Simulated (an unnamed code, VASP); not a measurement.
# SiCl (Cl-SiSi-Cl chair, 1 layer): VASP beside the unnamed code, part 2 of 2

One calculation is typed for both programs; each brings its own data sets. How far apart do they land? Of the first pair: The structure shown is the start of the unnamed-code relaxation below; VASP solves that cell, so the two are compared at the walk's first step.

VASP 6.6.1 and the unnamed code.

So far: The starting structure; the unnamed code: relaxation, PBE; VASP: single point, PBE, start cell, pair 1.

## Step 3: VASP: single point, PBE, start cell, pair 1 (continued)

Level of this step: PBE; plane waves and PAW (Cl, Si) (VASP).

Numbers of over 12 decimals in the logs are rounded to 6 here.

Parts of OUTCAR (step 3):

```text
ion  position               nearest neighbor table
   1  0.667  0.333  0.375-   3 2.13
   2  0.333  0.667  0.625-   4 2.13
   3  0.667  0.333  0.481-   1 2.13   4 2.24   4 2.24   4 2.24
   4  0.333  0.667  0.519-   2 2.13   3 2.24   3 2.24   3 2.24

  LATTYP: Found a hexagonal cell.
 ALAT       =     3.6630000000
 C/A-ratio  =     5.4600054600

 Subroutine GETGRP returns: Found 12 space group operations
 (whereof 12 operations were pure point group operations)

The static configuration has the point symmetry D_3d.

 Found     19 irreducible k-points:

   k-points           NKPTS =     19   k-points in BZ     NKDIM =     19   number of bands    NBANDS=     17

   dimension x,y,z NGX =    24 NGY =   24 NGZ =  140
   dimension x,y,z NGXF=    48 NGYF=   48 NGZF=  280

   ENCUT  =  400.0 eV  29.40 Ry    5.42 a.u.   5.97  5.97 32.61*2*pi/ulx,y,z

   NELECT =      22.0000    total number of electrons

 k-points in reciprocal lattice and weights: Automatic mesh
   0.00000000  0.00000000  0.00000000       0.007
   0.08333333  0.00000000  0.00000000       0.042
   0.16666667 -0.00000000  0.00000000       0.042
   0.25000000  0.00000000  0.00000000       0.042
   0.33333333 -0.00000000  0.00000000       0.042
   0.41666667 -0.00000000  0.00000000       0.042
   0.50000000  0.00000000  0.00000000       0.021
   0.08333333  0.08333333  0.00000000       0.042
   0.16666667  0.08333333  0.00000000       0.083
[...]
0.33333333  0.25000000  0.00000000       0.083
   0.33333333  0.33333333  0.00000000       0.014

 dipolmoment           0.000000      0.000000     -0.000000 electrons x Angstroem

 average (electrostatic) potential at core
       1 -97.8252       2 -97.8252       3 -91.4881       4 -91.4881

 E-fermi :  -1.7442

 k-point     1 :       0.0000    0.0000    0.0000
  band No.  band energies     occupation
    ...
      7      -4.5612      2.00000
      8      -4.2800      2.00000
      9      -4.2800      2.00000
     10      -2.2443      1.99991
     11      -2.2443      1.99991
     12      -1.2836      0.00020
     13       1.4090      0.00000
     14       1.4090      0.00000
     15       1.8803      0.00000
     16       2.9427      0.00000
    ...

 k-point     2 :       0.0833    0.0000    0.0000
  band No.  band energies     occupation
    ...
      7      -4.6294      2.00000
      8      -4.4149      2.00000
      9      -4.3056      2.00000
     10      -2.7415      2.00000
     11      -2.3816      1.99999
     12      -1.0708      0.00000
     13       1.2654      0.00000
     14       1.7444      0.00000
     15       2.3206      0.00000
     16       3.0313      0.00000
    ...

 k-point     3 :       0.1667   -0.0000    0.0000
  band No.  band energies     occupation
    ...
      7      -4.8070      2.00000
      8      -4.7551      2.00000
      9      -4.3782      2.00000
     10      -3.5904      2.00000
     11      -2.6723      2.00000
     12      -0.7751      0.00000
     13       0.8684      0.00000
     14       2.5988      0.00000
     15       3.1516      0.00000
     16       3.3804      0.00000
    ...

  Total        6.0091157      6.0091155     -3.2320959      0.0000000      0.0000000      0.0000000
  in kB       41.4273059     41.4273045    -22.2823178      0.0000000      0.0000000      0.0000000
  external PRESSURE =      20.1907642 kB  Pullay stress =       0.0000000 kB

  energy-cutoff  :      400.00
  volume of cell :      232.40
      direct lattice vectors                 reciprocal lattice vectors
     3.663000000  0.000000000  0.000000000     0.273000273  0.157616784  0.000000000
    -1.831500000  3.172251000  0.000000000     0.000000000  0.315233568  0.000000000
     0.000000000  0.000000000 20.000000000     0.000000000  0.000000000  0.050000000

 POSITION                                       TOTAL-FORCE (eV/Angst)
 -----------------------------------------------------------------------------------
      1.83150      1.05742      7.50000        -0.000000      0.000000      0.884000
     -0.00000      2.11483     12.50000         0.000000      0.000000     -0.884000
      1.83150      1.05742      9.63000         0.000000      0.000000     -1.664599
     -0.00000      2.11483     10.37000         0.000000     -0.000000      1.664599
 -----------------------------------------------------------------------------------
    total drift:                                0.000000      0.000000     -0.000000

  FREE ENERGIE OF THE ION-ELECTRON SYSTEM (eV)
  ---------------------------------------------------
  free  energy   TOTEN  =       -16.7729218945 eV

  energy  without entropy=      -16.7729202398  energy(sigma->0) =      -16.77292107

 vacuum level on the upper side and lower side of the slab         3.497         3.497

 total charge
# of ion       s       p       d       tot
------------------------------------------
    1        1.607   3.497   0.000   5.104
    2        1.607   3.497   0.000   5.104
    3        0.752   0.976   0.000   1.728
    4        0.752   0.976   0.000   1.728
--------------------------------------------------
tot          4.718   8.945   0.000  13.663

[... 3 further parts left out ...]
```

## Step 4: Differences

Known differences besides the potentials themselves: the cutoff is 420 eV in the unnamed code and 400 eV in VASP. Total energies have different zeros and are not compared.

Forces (eV/Å; atoms numbered as in POSCAR):

```
atom       unnamed x, y, z          VASP x, y, z
 Cl1   0.000, 0.000, 0.849   0.000, 0.000, 0.884
 Cl2  0.000, 0.000, -0.849  0.000, 0.000, -0.884
 Si3  0.000, 0.000, -1.640  0.000, 0.000, -1.665
 Si4   0.000, 0.000, 1.640   0.000, 0.000, 1.665
```

The forces differ by 17 meV/Å r.m.s., which is 2.2 % of the r.m.s. force of 0.769 eV/Å (both taken over all components). Where the cell holds vacuum, a pressure given here is an average over it and none of the material.

## Step 5: unnamed code: relaxation, PBE

This run makes the geometry at which the two programs are then compared.

The structure compared here is the end of the unnamed-code relaxation.

This is the run of step 2 again, met here at its other cell.

## Step 6: VASP: single point, PBE, cell relaxed in part, pair 2

The same cell, functional, mesh and smearing now go to VASP, with its own data sets.

Contents of INCAR:

```
SYSTEM = SiCl
PREC = Accurate
ENCUT = 500
EDIFF = 1E-06
NELM = 120
ISMEAR = -1
SIGMA = 0.05
LREAL = .FALSE.
ALGO = Normal
GGA = PE
NBANDS = 17
LORBIT = 11
LWAVE = .FALSE.
LCHARG = .FALSE.
ISIF = 2
LDIPOL = .TRUE.
IDIPOL = 3
DIPOL = 0.5 0.5 0.5
LVHAR = .TRUE.
LASPH = .TRUE.
GGA_COMPAT = .FALSE.
EFERMI = MIDGAP
NELMDL = -8
```

Contents of POSCAR:

```
SiCl
1.0
    3.9432073316      0.0000000000      0.0000000000
   -1.9716036658      3.4149177215      0.0000000000
    0.0000000000      0.0000000000     20.0000000000
Cl Si
2 2
Direct
    0.6666666667      0.3333333333      0.3779148083
    0.3333333333      0.6666666667      0.6220850165
    0.6666666667      0.3333333333      0.4819256230
    0.3333333333      0.6666666667      0.5180745522
```

Contents of KPOINTS:

```
Automatic mesh
0
Gamma
12 12 1
0 0 0
```

PAW data sets: Cl and Si (PBE family, release 64).

Launch:

```console
mpirun -np 1 vasp_std
```

What it wrote:

```text
[... set-up lines as in an earlier step ...]
 entering main loop
       N       E                     dE             d eps       ncg     rms          rms(c)
DAV:   1     0.162646093365E+03    0.16265E+03   -0.73566E+03   646   0.911E+02
DAV:   2     0.796260466881E+01   -0.15468E+03   -0.14953E+03   906   0.173E+02
DAV:   3    -0.168644614205E+02   -0.24827E+02   -0.24682E+02   751   0.786E+01
DAV:   4    -0.174906873790E+02   -0.62623E+00   -0.62489E+00   919   0.156E+01
[...]
DAV:  23    -0.172310729274E+02   -0.34730E-05   -0.10234E-07   740   0.150E-03    0.746E-04
DAV:  24    -0.172310742123E+02   -0.12849E-05   -0.43723E-08   635   0.101E-03    0.398E-04
DAV:  25    -0.172310742899E+02   -0.77614E-07   -0.47698E-09   650   0.387E-04
   1 F= -.17231074E+02 E0= -.17231074E+02  d E =-.910129E-07
```

Parts of OUTCAR (step 6):

```text
  Total       -0.0137711     -0.0137711     -0.2285088      0.0000000      0.0000000     -0.0000000
  in kB       -0.0819254     -0.0819254     -1.3594200      0.0000000      0.0000000     -0.0000000
  external PRESSURE =      -0.5077569 kB  Pullay stress =       0.0000000 kB

 POSITION                                       TOTAL-FORCE (eV/Angst)
 -----------------------------------------------------------------------------------
      1.97160      1.13831      7.55830         0.000000     -0.000000      0.045697
     -0.00000      2.27661     12.44170        -0.000000      0.000000     -0.045697
      1.97160      1.13831      9.63851         0.000000     -0.000000     -0.042809
     -0.00000      2.27661     10.36149        -0.000000      0.000000      0.042809
 -----------------------------------------------------------------------------------
    total drift:                               -0.000000      0.000000      0.003714

  FREE ENERGIE OF THE ION-ELECTRON SYSTEM (eV)
  ---------------------------------------------------
  free  energy   TOTEN  =       -17.2310742899 eV

  energy  without entropy=      -17.2310741989  energy(sigma->0) =      -17.23107424

[... 1 part as in an earlier step ...]

[... 2 further parts left out ...]
[key lines of the parts left out:]
E-fermi :  -2.1211
```

## Step 7: Side by side

What differs besides the data sets and the points named for the pairs above, as far as they apply: the cutoff is 420 eV in the unnamed code and 500 eV in VASP; the unnamed code's pressure holds a Pulay correction, VASP's none. Total energies have different zeros and are not compared.

The two programs side by side:

```
              quantity  unnamed  VASP  difference
        pressure (GPa)    0.02  -0.05       +0.07
gap on the k mesh (eV)   1.275  1.280      -0.006
```

Forces (eV/Å; atoms numbered as in POSCAR):

```
atom       unnamed x, y, z          VASP x, y, z
 Cl1   0.000, 0.000, 0.000   0.000, 0.000, 0.046
 Cl2   0.000, 0.000, 0.000  0.000, 0.000, -0.046
 Si3   0.000, 0.000, 0.001  0.000, 0.000, -0.043
 Si4  0.000, 0.000, -0.001   0.000, 0.000, 0.043
```

The forces differ by 26 meV/Å r.m.s., where the r.m.s. force is 0.000 eV/Å in the unnamed code and 0.026 eV/Å in VASP: the atoms lie near their places of rest in the unnamed code, so a percentage would say little (all taken over all components). A gap on the mesh is an upper bound, since the band edges may lie between its points. Where the cell holds vacuum, a pressure given here is an average over it and none of the material.

## Step 8: Summary of results

| Property | Result |
| --- | --- |
| r.m.s. force difference (single point, PBE, start cell, pair 1) | 2.2 % of the r.m.s. force |
| r.m.s. force difference (single point, PBE, cell relaxed in part, pair 2) | 26 meV/Å |

**Reading.** The r.m.s. force difference is 26 meV/Å (single point, PBE, cell relaxed in part, pair 2), beyond the 12 meV/Å picked in this series as the mark of a large difference. What causes the difference of the single point, PBE, cell relaxed in part, pair 2 pair stays open here. How closely two codes agree says nothing of how well the functional describes the real material.

[Lines on the potential files, build, host, timing and source positions are cut from VASP's logs without a mark.]

[Logs are printed without paths, hosts, clocks, repeated set-up lines and the standing remarks that a program may print on its own settings, such as how far it seeks lower states.]

[Hosts, paths, dates, database ids (printed as entryN), source tags and the programs' standing remarks are cut or masked in the printed files.]

[VASP runs that did not converge can be left out without a line of their own.]
